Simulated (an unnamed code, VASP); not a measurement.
# HfSeS in two plane-wave programs, part 2 of 2

Aim: how closely do two programs agree when they are given the same cell, functional and k mesh? The cell is taken from a series of runs on this material, whose earlier steps may have relaxed, scaled, displaced or heated it; both programs get it as it stands.

VASP 6.6.1 and the unnamed code.

So far: The starting structure; VASP: zone-centre phonons, LDA, pair 1.

### Step 3. The unnamed code: zone-centre phonons, LDA, pair 1

Level of this step: the unnamed code beside VASP: Kohn-Sham DFT, plane waves, LDA (unnamed code).

The unnamed code runs on its PAW soft_1 files.

The same cell, functional (in two slightly different forms) and mesh now go to the unnamed code, which takes its cutoff from its data sets.

File input.yaml:

```yaml
crystal:
  lattice:
    - [3.7276458054, 0.0, 0.0]
    - [-1.8638229027, 3.1342096735, 0.0]
    - [0.0, 0.0, 30.0]
  atoms:
    - { symbol: Hf, position: [-0.0005231481, -0.0010462963, 0.3348287566] }
    - { symbol: S, position: [0.3359398823, 0.6718797646, 0.3799998122] }
    - { symbol: Se, position: [0.6645832658, 0.3291665317, 0.2818380979] }
  periodic: [true, true, false]
kpoints:
  mp_grid: { grid: [12, 12, 1] }
hamiltonian:
  xc: lda
  pseudopotentials: { kind: paw, paw: { folder: soft_1 }, xc_functional: pbe }
scf:
  occupations: { method: fixed }
output:
  eigenvalues: true
phonons:
  method: dfpt
```

On the command line:

```console
$ dft run input.yaml --threads 8 --pin off --max-ram 16384MiB --backend cpu --events-out ev --progress --plain --runs-dir out
```

Numbers of over 12 decimals in the logs are rounded to 6 here.

The program printed:

```text
zone centre: on kpoints.mp_grid the ground state, and the responses unless they are solved on pairs of k-points, stand on 43 of the mesh's 144 k-points, reduced under 2 symmetry operations, with k and −k counted as one. Each operation leaves every solved displacement unchanged or reverses it
Engine: dft, aarch64-unknown-linux-gnu
Pseudopotentials: kind: paw
Pseudopotential: Hf, paw, valence charge 26, recommended cutoff 420 eV (normal), soft_1/Hf.paw
Pseudopotential: S, paw, valence charge 6, recommended cutoff 420 eV (normal), soft_1/S.paw
Pseudopotential: Se, paw, valence charge 16, recommended cutoff 420 eV (normal), soft_1/Se.paw
Functional definition: SPW92
  exchange = slater_x
  correlation = pw_c
Crystal: 3 atoms, lattice volume = 350.497 Å³
Basis set: ecut = 420 eV, 6829 PW (Γ), exchange–correlation on 50×50×432 points (8 copies of the dense FFT grid, shifted against one another)
Bands: 29, of which v1, the nominal top of the filled ones, is band 24 counted from 1 (23 counted from 0)
Symmetry: 2 space group operations
k-points: 43 of 144 (time reversal used)
Non-local potential: Hf, projectors of the file, l = 0: 3, l = 1: 2, l = 2: 2, l = 3: 3
Non-local potential: S, projectors of the file, l = 0: 2, l = 1: 2, l = 2: 1
Non-local potential: Se, projectors of the file, l = 0: 2, l = 1: 2, l = 2: 3, l = 3: 1
PAW form: soft (Blöchl's): semilocal exchange-correlation on the pseudo side does not see the compensation charge
PAW frozen core: Hf, regenerated for the run's functional, and the local potential with it (the file was generated under x = pbe(κ = 0.804, μ = 0.219515), c = pbe(β = 0.066725))
PAW frozen core: S, regenerated for the run's functional, and the local potential with it (the file was generated under x = pbe(κ = 0.804, μ = 0.219515), c = pbe(β = 0.066725))
PAW frozen core: Se, regenerated for the run's functional, and the local potential with it (the file was generated under x = pbe(κ = 0.804, μ = 0.219515), c = pbe(β = 0.066725))
PAW one-centre angular grid: Hf, 590 points (default); XC on 64 Gauss nodes
PAW one-centre angular grid: S, 110 points (default); XC on 64 Gauss nodes
PAW one-centre angular grid: Se, 590 points (default); XC on 64 Gauss nodes
Initial density: superposition of atomic densities (neutral atoms: chi_scale 0, normalization atom)
Initial wavefunctions: pseudopotential atomic-orbital guess
Functional: x = slater, c = lda
SCF iter   1: F=—  HF=-21735.228611 eV  |F-HF|=—  |Δ(HF+E_count)|=         —  Δρ=2.05e-2  dr2=2.27e0  ethr=3.10e-3  ⟨swp⟩=6.7  Hψ=5760  notcnv=0  defer=122
preconditioner: auto → Resta (q_TF=auto, 1.959 Å⁻¹)  ε∞=1.8  [insulator: Δε(μ)=1.423 eV  Ē_g=11.889 eV  n_scr=18 (ndim 8)  ℏωp=10.9 eV  f_vac=0.777  ε∞_Penn≈1.8  vacuum switching on, ρ_ref=1.0e-2 e/Å³]
SCF iter   2: F=—  HF=-21734.557682 eV  |F-HF|=—  |Δ(HF+E_count)|=   6.71e-1  Δρ=7.83e-3  dr2=3.24e-1  ethr=3.10e-3  ⟨swp⟩=5.0  Hψ=3040  notcnv=0  defer=119
SCF iter   3: F=—  HF=-21734.504165 eV  |F-HF|=—  |Δ(HF+E_count)|=   5.35e-2  Δρ=4.45e-3  dr2=1.51e-1  ethr=6.75e-4  ⟨swp⟩=4.4  Hψ=2669  notcnv=0  defer=128
SCF iter   4: F=—  HF=-21734.485257 eV  |F-HF|=—  |Δ(HF+E_count)|=   1.89e-2  Δρ=2.15e-3  dr2=6.26e-2  ethr=3.14e-4  ⟨swp⟩=3.9  Hψ=2080  notcnv=0  defer=129
SCF iter   5: F=—  HF=-21734.480642 eV  |F-HF|=—  |Δ(HF+E_count)|=   4.62e-3  Δρ=1.27e-3  dr2=8.17e-3  ethr=1.30e-4  ⟨swp⟩=4.4  Hψ=2135  notcnv=0  defer=129
SCF iter   6: F=—  HF=-21734.479758 eV  |F-HF|=—  |Δ(HF+E_count)|=   8.84e-4  Δρ=4.53e-4  dr2=7.77e-4  ethr=1.70e-5  ⟨swp⟩=3.0  Hψ=1936  notcnv=0  defer=129
SCF iter   7: F=—  HF=-21734.479762 eV  |F-HF|=—  |Δ(HF+E_count)|=   3.93e-6  Δρ=9.10e-5  dr2=2.27e-5  ethr=1.62e-6  ⟨swp⟩=3.1  Hψ=2512  notcnv=0  defer=129
SCF iter   8: F=—  HF=-21734.479755 eV  |F-HF|=—  |Δ(HF+E_count)|=   7.47e-6  Δρ=2.45e-5  dr2=1.63e-6  ethr=4.74e-8  ⟨swp⟩=3.0  Hψ=2667  notcnv=0  defer=127
SCF iter   9: F=—  HF=-21734.479836 eV  |F-HF|=—  |Δ(HF+E_count)|=   8.08e-5  Δρ=8.77e-6  dr2=3.47e-7  ethr=3.41e-9  ⟨swp⟩=3.1  Hψ=2804  notcnv=0  defer=126
SCF iter  10: F=—  HF=-21734.479835 eV  |F-HF|=—  |Δ(HF+E_count)|=   1.00e-7  Δρ=2.89e-6  dr2=2.27e-8  ethr=7.23e-10  ⟨swp⟩=3.0  Hψ=2716  notcnv=0  defer=126
SCF iter  11: F=—  HF=-21734.479836 eV  |F-HF|=—  |Δ(HF+E_count)|=   2.56e-8  Δρ=7.84e-7  dr2=3.79e-9  ethr=4.73e-11  ⟨swp⟩=3.0  Hψ=2582  notcnv=0  defer=126
SCF iter  12: F=—  HF=-21734.479836 eV  |F-HF|=—  |Δ(HF+E_count)|=   4.01e-9  Δρ=2.03e-7  dr2=3.52e-10  ethr=7.90e-12  ⟨swp⟩=3.0  Hψ=2714  notcnv=0  defer=125
SCF iter  13: F=-21734.479836 eV  HF=-21734.479836 eV  |F-HF|=2.26e-10  |Δ(HF+E_count)|=  6.26e-10  Δρ=7.55e-8  dr2=5.68e-11  ethr=1.00e-12  ⟨swp⟩=27.1  Hψ=12652  notcnv=0
SCF 1 converged in 13 iterations: F = -21734.479836 eV  dr2 = 5.68e-11
  greatest PAW one-centre occupation: 1.000 electrons in one spin orbital (limit 2), on the Se atom at site 2 (counted from 0), in its partial waves of l = 2
DFPT response loops at Γ: preconditioner auto → none (the input reference at scf.mixing.eps_inf says where Resta's filter doesn't serve); β = 0.50; Broyden in place of MSR1
SCF converged after 13 iterations
Free energy (F): -21734.479836 eV
Harris-Foulkes:  -21734.479836 eV  (|F-HF|=2.26e-10)
Internal energy: -21734.479836 eV  (E = F + TS)
E sigma→0 (E₀):  -21734.479836 eV
Fermi energy:    -5.851229 eV
--- Per-component energies (eV) ---
  E_band       = -1316.796931
  E_kinetic    = 624.316673
  E_local      = -121535.568737  (includes V_loc(G=0)·N_el)
  E_nonlocal   = -240.506889
  E_hartree    = 60267.288141
  E_xc         = -436.988353
  E_vxc        = -428.017279  (∫ρ·V_xc dr)
  E_paw        = -10077.444703  (= ΣΔE_a)
  E_vpaw       = -271.595512  (= ΣTr[D̂ρ^β])
  E_aug_tail   = -0.000269  (compensation charges beyond the density's cutoff)
  E_ewald      = 49659.596657
  E_core_change = 4.827646  (= ΣΔE_core)
  E_smearing   = -0.000000  (= −TS)
  E_closure    = 0.000000  (closes the sum)
  Σ components = -21734.479836   (vs F -21734.479836, Δ=0.00e0)
--- Band table (eV; the first three rows and the last of 43) ---
  k-point 0: bands = [... 20 lower, -8.8842, -7.1663, -6.0231, -5.8512, -4.5889, -4.3570, -3.7430, -1.3629, ... 1 higher]
  k-point 1: bands = [... 20 lower, -9.0263, -6.9856, -6.4515, -6.2972, -4.3491, -4.2726, -3.5361, -1.2146, ... 1 higher]
  k-point 2: bands = [... 20 lower, -8.9339, -7.6072, -6.7494, -6.6777, -4.5299, -3.7128, -3.1928, -1.5833, ... 1 higher]
  k-point 42: bands = [... 20 lower, -9.1035, -8.5093, -8.2106, -7.4389, -3.8837, -3.2901, -2.7331, -1.1712, ... 1 higher]
--- Phonons (Γ-DFPT): 9 representative perturbations + reference, on 43 of 144 k-points (Σ response iterations 40) ---
  k mesh reduced under 2 symmetry operations, with k and −k counted as one. Each operation leaves every solved displacement unchanged or reverses it
  ASR residual: 8.888e-5 → 0.000e0 eV/Å²; symmetrization residual: 5.089e-6 eV/Å²
  ASR residual per site (eV/Å²): 7.76e-6 8.89e-5 5.39e-5
  Γ frequencies (cm⁻¹): 0.00 0.00 0.00 105.68 110.10 217.18 227.07 229.37 302.74
  non-analytic LO–TO correction: not included (Born effective charges unavailable; polar crystals: no LO–TO splitting at Γ)
```

Run time: 82 s. Hardware: 8 threads of Arm Neoverse V1, shared host; peak memory 1.8 GiB.

Reading the cycles: dr2 is the Hartree energy of the density residual (eV), the measure of convergence; HF is the Harris–Foulkes estimate of the energy, which meets the free energy F at convergence.

### Step 4. Differences

Known differences besides the potentials themselves: fixed occupations in the unnamed code, narrow Gaussian smearing in VASP; the unnamed code cuts the interaction across the vacuum, VASP repeats the sheet without a dipole correction; the data sets hold 48 valence electrons in the unnamed code (on its PAW soft_1 files) and 22 in VASP; the cutoff is 420 eV in the unnamed code and 500 eV in VASP; VASP's log shows a relativistic correction to its local exchange, the unnamed code's none. Total energies have different zeros and are not compared.

The two programs side by side:

```
             quantity  unnamed  VASP  difference
optical mode 1 (cm⁻¹)   105.7  105.2     +0.43 %
optical mode 2 (cm⁻¹)   110.1  109.7     +0.34 %
optical mode 3 (cm⁻¹)   217.2  217.3     -0.03 %
optical mode 4 (cm⁻¹)   227.1  226.5     +0.25 %
optical mode 5 (cm⁻¹)   229.4  229.0     +0.15 %
optical mode 6 (cm⁻¹)   302.7  303.1     -0.10 %
```

Modes are paired by rising frequency, not by their patterns, so a pair may set unlike modes beside each other; they are those without the splitting of longitudinal modes. Where the cell holds vacuum, a pressure given here is an average over it and none of the material.

### Step 5. VASP: zone-centre phonons, LDA, pair 2

Second derivatives magnify differences that forces hide, and they need a tight electronic threshold.

File INCAR:

```
SYSTEM = HfSeS
PREC = Accurate
ENCUT = 500
EDIFF = 1E-08
NELM = 120
ISMEAR = 0
SIGMA = 0.01
LREAL = .FALSE.
ALGO = Normal
GGA = PW92
NBANDS = 17
LASPH = .TRUE.
LORBIT = 11
LWAVE = .FALSE.
LCHARG = .FALSE.
ISIF = 2
IBRION = 8
GGA_COMPAT = .FALSE.
EFERMI = MIDGAP
NELMDL = -8
KPAR = 2
```

File POSCAR:

```
HfSeS
1.0
    3.6190735974      0.0000000000      0.0000000000
   -1.8095367987      3.2282359636      0.0000000000
    0.0000000000      0.0000000000     30.0000000000
Hf S Se
1 1 1
Direct
    0.0004475163      0.0008950326      0.3348282789
    0.3309453996      0.6618907992      0.3799994351
    0.6686070841      0.3372141682      0.2818389527
```

File KPOINTS:

```
Automatic mesh
0
Gamma
12 12 1
0 0 0
```

PAW data sets: Hf_pv, S and Se (LDA family, release 64).

On the command line:

```console
$ mpirun -np 2 vasp_std
```

The program printed:

```text
[banner, memory and clock lines left out]
running    2 mpi-ranks, on    1 nodes
[...]
[... a notice as in an earlier step ...]

 LDA part: xc-table for (Slater(with rela. corr.)+PW92), standard interpolation
 POSCAR, INCAR and KPOINTS ok, starting setup
[...]
entering main loop
       N       E                     dE             d eps       ncg     rms          rms(c)
DAV:   1     0.111400674195E+03    0.11140E+03   -0.88599E+03  1806   0.877E+02
DAV:   2    -0.998424355686E+01   -0.12138E+03   -0.11857E+03  1943   0.165E+02
DAV:   3    -0.251519857541E+02   -0.15168E+02   -0.15122E+02  2052   0.578E+01
DAV:   4    -0.253889565067E+02   -0.23697E+00   -0.23636E+00  2122   0.901E+00
[...]
DAV:  30    -0.237690308267E+02   -0.29782E-07    0.38275E-10  1479   0.371E-05    0.613E-05
DAV:  31    -0.237690308398E+02   -0.13170E-07    0.41894E-10  1452   0.295E-05    0.948E-06
DAV:  32    -0.237690308415E+02   -0.16871E-08    0.48125E-10  1307   0.115E-05
   1 F= -.23769031E+02 E0= -.23769031E+02  d E =0.000000E+00
[...]
RMM:  12    -0.802613756904E-01   -0.21709E-07   -0.25851E-08  2736   0.513E-05    0.422E-05
RMM:  13    -0.802614526792E-01   -0.76989E-07    0.73932E-10  2665   0.385E-05    0.637E-06
RMM:  14    -0.802614561395E-01   -0.34604E-08    0.32622E-08  2671   0.276E-05    0.463E-06
 first order change of Fermi-energy   0.44771E-01
 force on displaced ion       3 direction 2 :   0.000  -3.789   0.363
 Linear response progress:
  Degree of freedom:   9/  9
       N       E                     dE             d eps       ncg     rms          rms(c)
RMM:   1    -0.119867839688E+00   -0.11987E+00    0.68972E-02  3643   0.141E+00
RMM:   2    -0.119786592590E+00    0.81247E-04   -0.22026E-03  2562   0.233E-01    0.508E-01
RMM:   3    -0.119691969353E+00    0.94623E-04   -0.31273E-04  2582   0.817E-02    0.311E-01
RMM:   4    -0.119786495731E+00   -0.94526E-04   -0.13527E-04  2535   0.502E-02    0.264E-02
[...]
RMM:  11    -0.119731308198E+00   -0.19914E-06    0.19835E-09  2628   0.128E-04    0.180E-04
RMM:  12    -0.119731804921E+00   -0.49672E-06    0.54086E-08  2825   0.307E-04    0.230E-04
RMM:  13    -0.119731798584E+00    0.63369E-08    0.55383E-08  2638   0.626E-05    0.138E-04
 first order change of Fermi-energy  -0.56110E+00
 force on displaced ion       3 direction 3 :  -0.000   0.350  -9.951
 Linear response finished
```

Parts of OUTCAR (step 5):

```text
  Total       -0.3827439     -1.7439114     -0.1060469      0.0000000      0.0004524      0.0000000
  in kB       -1.7495844     -7.9717019     -0.4847575      0.0000000      0.0020681      0.0000000
  external PRESSURE =      -3.4020146 kB  Pullay stress =       0.0000000 kB

 POSITION                                       TOTAL-FORCE (eV/Angst)
 -----------------------------------------------------------------------------------
      0.00000      0.00289     10.04485         0.000000     -0.000887      0.020263
     -0.00000      2.13674     11.39998        -0.000000      0.000580     -0.042224
      1.80954      1.08861      8.45517         0.000000      0.000308      0.021961
 -----------------------------------------------------------------------------------
    total drift:                               -0.000000     -0.000107      0.000239

[... 1 part as in an earlier step ...]

[... 1 further part left out ...]
```

### Step 6. The unnamed code: zone-centre phonons, LDA, pair 2

The same cell, functional (in two slightly different forms) and mesh now go to the unnamed code, which takes its cutoff from its data sets.

The cell is taken from a series of runs on this material, whose earlier steps may have relaxed, scaled, displaced or heated it; both programs get it as it stands.

input.yaml, the sections that differ from step 3:

```yaml
crystal:
  lattice:
    - [3.6190735974, 0.0, 0.0]
    - [-1.8095367987, 3.2282359636, 0.0]
    - [0.0, 0.0, 30.0]
  atoms:
    - { symbol: Hf, position: [0.0004475163, 0.0008950326, 0.3348282789] }
    - { symbol: S, position: [0.3309453996, 0.6618907992, 0.3799994351] }
    - { symbol: Se, position: [0.6686070841, 0.3372141682, 0.2818389527] }
  periodic: [true, true, false]
# kpoints, hamiltonian, scf, output, phonons: as in step 3
```

On the command line:

```console
$ dft run input.yaml --threads 8 --pin off --max-ram 16384MiB --backend cpu --events-out ev --progress --plain --runs-dir out
```

The program printed:

```text
[...]
Crystal: 3 atoms, lattice volume = 350.497 Å³
Basis set: ecut = 420 eV, 6833 PW (Γ), exchange–correlation on 50×50×432 points (8 copies of the dense FFT grid, shifted against one another)
Bands: 29, of which v1, the nominal top of the filled ones, is band 24 counted from 1 (23 counted from 0)
Symmetry: 2 space group operations
k-points: 43 of 144 (time reversal used)
[...]
k-point 2: bands = [... 20 lower, -8.7425, -7.7564, -6.7454, -6.4841, -4.6458, -3.5497, -3.1336, -1.6714, ... 1 higher]
  k-point 42: bands = [... 20 lower, -9.1014, -8.4004, -8.3032, -7.4686, -3.9612, -3.3909, -2.3060, -1.2935, ... 1 higher]
[...]
ASR residual: 1.328e-4 → 0.000e0 eV/Å²; symmetrization residual: 3.223e-6 eV/Å²
  ASR residual per site (eV/Å²): 1.65e-5 1.33e-4 1.65e-5
  Γ frequencies (cm⁻¹): 0.00 0.00 0.00 106.34 109.41 217.14 227.04 229.41 302.75
[...]
[key lines of the parts left out:]
SCF converged after 13 iterations
Free energy (F): -21734.479501 eV
Fermi energy:    -5.843540 eV
```

The job ended after 87 s (8 threads of Arm Neoverse V1, shared host; peak memory 1.8 GiB).

### Step 7. Differences

What differs besides the data sets and the points named for the pairs above, as far as they apply: the data sets hold 48 valence electrons in the unnamed code (on its PAW soft_1 files) and 22 in VASP. Total energies have different zeros and are not compared.

Both answers:

```
             quantity  unnamed  VASP  difference
optical mode 1 (cm⁻¹)   106.3  105.9     +0.43 %
optical mode 2 (cm⁻¹)   109.4  108.9     +0.46 %
optical mode 3 (cm⁻¹)   217.1  217.2     -0.02 %
optical mode 4 (cm⁻¹)   227.0  226.7     +0.14 %
optical mode 5 (cm⁻¹)   229.4  229.1     +0.15 %
optical mode 6 (cm⁻¹)   302.8  303.0     -0.09 %
```

Modes are paired by rising frequency, not by their patterns, so a pair may set unlike modes beside each other; they are those without the splitting of longitudinal modes. Where the cell holds vacuum, a pressure given here is an average over it and none of the material.

### Step 8. What came out

* r.m.s. difference of the optical zone-centre modes, each program's sorted by frequency (zone-centre phonons, LDA, pair 1): 0.38 cm⁻¹
* r.m.s. difference of the optical zone-centre modes, each program's sorted by frequency (zone-centre phonons, LDA, pair 2): 0.35 cm⁻¹

In words: The r.m.s. difference of the optical zone-centre modes, each program's sorted by frequency is 0.38 cm⁻¹ (zone-centre phonons, LDA, pair 1). The data sets hold unlike numbers of valence electrons (48 in the unnamed code and 22 in VASP), so part of the differences may come from the potentials. How closely two codes agree says nothing of how well the functional describes the real material.

[Lines on the potential files, build, host, timing and source positions are cut from VASP's logs without a mark.]

[Logs are printed without paths, hosts, clocks, repeated set-up lines and the standing remarks that a program may print on its own settings, such as how far it seeks lower states.]

[Hosts, paths, dates, database ids (printed as entryN), source tags and the programs' standing remarks are cut or masked in the printed files.]

[VASP runs that did not converge can be left out without a line of their own.]
